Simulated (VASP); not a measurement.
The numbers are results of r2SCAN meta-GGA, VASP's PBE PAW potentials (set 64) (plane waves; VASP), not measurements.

The input files of a VASP run:

**POSCAR**
```
HgSe
1
    0.0000000000     3.0400000000     3.0400000000
    3.0400000000     0.0000000000     3.0400000000
    3.0400000000     3.0400000000     0.0000000000
Hg Se
1 1
Direct
  0.0000000000   0.0000000000   0.0000000000
  0.2500000000   0.2500000000   0.2500000000
```

### INCAR
```
! general
SYSTEM =HgSe
PREC   =Accurate
ENCUT  =400   ! plane-wave cut-off (eV)
LREAL  =.FALSE.
LASPH  =.TRUE.   ! aspherical one-centre terms

! electronic loop
EDIFF  =1E-6   ! SCF stop (eV)
NELM   =100
ALGO   =Normal
LMAXMIX=6
LMIXTAU=.TRUE.

! smearing
ISMEAR =0
SIGMA  =0.05   ! width (eV)

! functional
METAGGA=R2SCAN

! ions
IBRION =2   ! conjugate gradients
NSW    =60
ISIF   =3
EDIFFG =-0.01

! output
LWAVE  =.FALSE.
LCHARG =.FALSE.
```

### KPOINTS
```
kpoints
0
Gamma
 7 7 7
```

POTCAR, in this order: Hg Se (PBE.64 set). Program: vasp_std.

What VASP printed:

### OUTCAR
```
 ion  position               nearest neighbor table
   1  0.000  0.000  0.000-   2 2.63   2 2.63   2 2.63   2 2.63
   2  0.250  0.250  0.250-   1 2.63   1 2.63   1 2.63   1 2.63
  LATTYP: Found a face centered cubic cell.
 ALAT       =     6.0800000000
 Subroutine PRICEL returns:
 Original cell was already a primitive cell.
 Subroutine GETGRP returns: Found 24 space group operations
The static configuration has the point symmetry T_d .
The dynamic configuration has the point symmetry T_d .
 Subroutine INISYM returns: Found 24 space group operations
 Subroutine IBZKPT returns following result:
 Found     20 irreducible k-points:

 Following reciprocal coordinates:
            Coordinates               Weight
  0.000000  0.000000  0.000000      1.000000
  0.142857  0.000000  0.000000      8.000000
  0.285714  0.000000  0.000000      8.000000
  0.428571  0.000000  0.000000      8.000000
  0.142857  0.142857  0.000000      6.000000
  0.285714  0.142857  0.000000     24.000000
  0.428571  0.142857  0.000000     24.000000
 -0.428571  0.142857  0.000000     24.000000
 -0.285714  0.142857  0.000000     24.000000
...
```

OSZICAR:
```
       N       E                     dE             d eps       ncg     rms          rms(c)
DAV:   1     0.314985518882E+02    0.31499E+02   -0.75951E+03   528   0.101E+03
DAV:   2    -0.656287389676E+02   -0.97127E+02   -0.91991E+02   600   0.257E+02
DAV:   3    -0.695076099378E+02   -0.38789E+01   -0.38654E+01   640   0.531E+01
DAV:   4    -0.695244432088E+02   -0.16833E-01   -0.16831E-01   555   0.368E+00
DAV:   5    -0.695245334981E+02   -0.90289E-04   -0.90288E-04   610   0.250E-01    0.825E+00
DAV:   6    -0.640037735264E+02    0.55208E+01   -0.35342E+00   525   0.296E+01    0.101E+01
DAV:   7    -0.641054079218E+02   -0.10163E+00   -0.29283E-01   520   0.654E+00    0.609E+00
DAV:   8    -0.640159963607E+02    0.89412E-01   -0.18058E-01   535   0.394E+00    0.121E+00
DAV:   9    -0.641150325194E+02   -0.99036E-01   -0.69950E-02   525   0.248E+00    0.498E-01
DAV:  10    -0.641053244333E+02    0.97081E-02   -0.73069E-03   540   0.961E-01    0.233E-01
DAV:  11    -0.641127608868E+02   -0.74365E-02   -0.46446E-03   525   0.709E-01    0.117E-01
DAV:  12    -0.641155591289E+02   -0.27982E-02   -0.20898E-03   540   0.394E-01    0.489E-02
DAV:  13    -0.641128138513E+02    0.27453E-02   -0.15603E-03   520   0.402E-01    0.540E-02
DAV:  14    -0.641150842916E+02   -0.22704E-02   -0.38828E-04   530   0.193E-01    0.246E-02
DAV:  15    -0.641155585833E+02   -0.47429E-03   -0.54409E-04   520   0.214E-01    0.102E-02
DAV:  16    -0.641156698843E+02   -0.11130E-03   -0.66361E-05   540   0.776E-02    0.423E-03
DAV:  17    -0.641156805288E+02   -0.10644E-04   -0.53101E-06   555   0.293E-02    0.332E-03
DAV:  18    -0.641156818015E+02   -0.12728E-05   -0.78944E-07   365   0.103E-02    0.693E-04
DAV:  19    -0.641156815450E+02    0.25658E-06   -0.17650E-07   285   0.387E-03
   1 F= -.64115682E+02 E0= -.64115569E+02  d E =-.641157E+02
       N       E                     dE             d eps       ncg     rms          rms(c)
DAV:   1    -0.649789791010E+02   -0.86330E+00   -0.19880E+01   530   0.585E+01    0.965E+00
DAV:   2    -0.641996363950E+02    0.77934E+00   -0.17665E+00   520   0.196E+01    0.326E+00
DAV:   3    -0.641548637937E+02    0.44773E-01   -0.18623E-01   520   0.545E+00    0.341E+00
DAV:   4    -0.640963150905E+02    0.58549E-01   -0.84427E-02   520   0.269E+00    0.565E-01
DAV:   5    -0.641378315995E+02   -0.41517E-01   -0.19421E-02   520   0.172E+00    0.329E-01
DAV:   6    -0.641282789810E+02    0.95526E-02   -0.72357E-03   520   0.892E-01    0.738E-02
DAV:   7    -0.641375764182E+02   -0.92974E-02   -0.69823E-03   520   0.980E-01    0.286E-02
DAV:   8    -0.641380032938E+02   -0.42688E-03   -0.89331E-04   530   0.343E-01    0.345E-02
DAV:   9    -0.641382473130E+02   -0.24402E-03   -0.29598E-04   520   0.180E-01    0.109E-02
DAV:  10    -0.641383130545E+02   -0.65741E-04   -0.33677E-05   540   0.742E-02    0.444E-03
DAV:  11    -0.641382916508E+02    0.21404E-04   -0.10727E-05   540   0.469E-02    0.261E-03
DAV:  12    -0.641383145347E+02   -0.22884E-04   -0.50295E-06   520   0.336E-02    0.787E-04
DAV:  13    -0.641383127410E+02    0.17937E-05   -0.51000E-07   285   0.974E-03    0.452E-04
DAV:  14    -0.641383131769E+02   -0.43583E-06   -0.20009E-08   270   0.136E-03
   2 F= -.64138313E+02 E0= -.64138201E+02  d E =-.226316E-01
       N       E                     dE             d eps       ncg     rms          rms(c)
DAV:   1    -0.642355206034E+02   -0.97208E-01   -0.20447E+00   535   0.181E+01    0.235E+00
DAV:   2    -0.641492420565E+02    0.86279E-01   -0.21592E-01   520   0.737E+00    0.769E-01
DAV:   3    -0.641446264281E+02    0.46156E-02   -0.22706E-02   520   0.181E+00    0.831E-01
DAV:   4    -0.641350927758E+02    0.95337E-02   -0.14767E-02   520   0.119E+00    0.156E-01
DAV:   5    -0.641440671651E+02   -0.89744E-02   -0.39463E-03   520   0.753E-01    0.662E-02
DAV:   6    -0.641431240626E+02    0.94310E-03   -0.88627E-04   520   0.274E-01    0.330E-02
DAV:   7    -0.641440700101E+02   -0.94595E-03   -0.64663E-04   520   0.303E-01    0.152E-02
DAV:   8    -0.641440371972E+02    0.32813E-04   -0.79609E-05   520   0.109E-01    0.100E-02
DAV:   9    -0.641441015405E+02   -0.64343E-04   -0.53147E-05   520   0.783E-02    0.794E-03
DAV:  10    -0.641441056900E+02   -0.41495E-05   -0.43015E-06   540   0.247E-02    0.323E-03
DAV:  11    -0.641441049121E+02    0.77787E-06   -0.15670E-06   385   0.185E-02
   3 F= -.64144105E+02 E0= -.64143992E+02  d E =-.284234E-01
```

OUTCAR:
```
------------------------ aborting loop because EDIFF is reached ----------------------------------------
  FORCE on cell =-STRESS in cart. coord.  units (eV):
  Direction    XX          YY          ZZ          XY          YZ          ZX
  --------------------------------------------------------------------------------------
  Total        0.0049409      0.0049409      0.0049409      0.0000000      0.0000000      0.0000000
  in kB        0.1335878      0.1335878      0.1335878      0.0000000      0.0000000      0.0000000
  external PRESSURE =       0.1335878 kB  Pullay stress =       0.0000000 kB
  volume of cell :       59.26
      direct lattice vectors                 reciprocal lattice vectors
     0.000000000  3.094384991  3.094384991    -0.161582997  0.161582997  0.161582997
     3.094384991  0.000000000  3.094384991     0.161582997 -0.161582997  0.161582997
     3.094384991  3.094384991  0.000000000     0.161582997  0.161582997 -0.161582997
 POSITION                                       TOTAL-FORCE (eV/Angst)
 -----------------------------------------------------------------------------------
      0.00000      0.00000      0.00000        -0.000000     -0.000000     -0.000000
      1.54719      1.54719      1.54719         0.000000      0.000000      0.000000
 -----------------------------------------------------------------------------------
    total drift:                               -0.000002     -0.000002     -0.000002
  FREE ENERGIE OF THE ION-ELECTRON SYSTEM (eV)
  ---------------------------------------------------
  free  energy   TOTEN  =       -64.1441049121 eV

  energy  without entropy=      -64.1438800398  energy(sigma->0) =      -64.14399248

 reached required accuracy - stopping structural energy minimisation
```
(Selected blocks of OUTCAR.)

### CONTCAR
```
HgSe
   1.00000000000000
     0.0000000000000000    3.0943849913283774    3.0943849913283774
     3.0943849913283774    0.0000000000000000    3.0943849913283774
     3.0943849913283774    3.0943849913283774    0.0000000000000000
  Hg              Se
     1     1
Direct
     0.0000000000000000    0.0000000000000000    0.0000000000000000
     0.2500000000000000    0.2500000000000000    0.2500000000000000
```

Energy and stress use the plane-wave basis of the starting cell.

The compound is HgSe in the zinc blende structure. This run relaxes it. Symmetry was kept, so distortions that lower it aren't found.
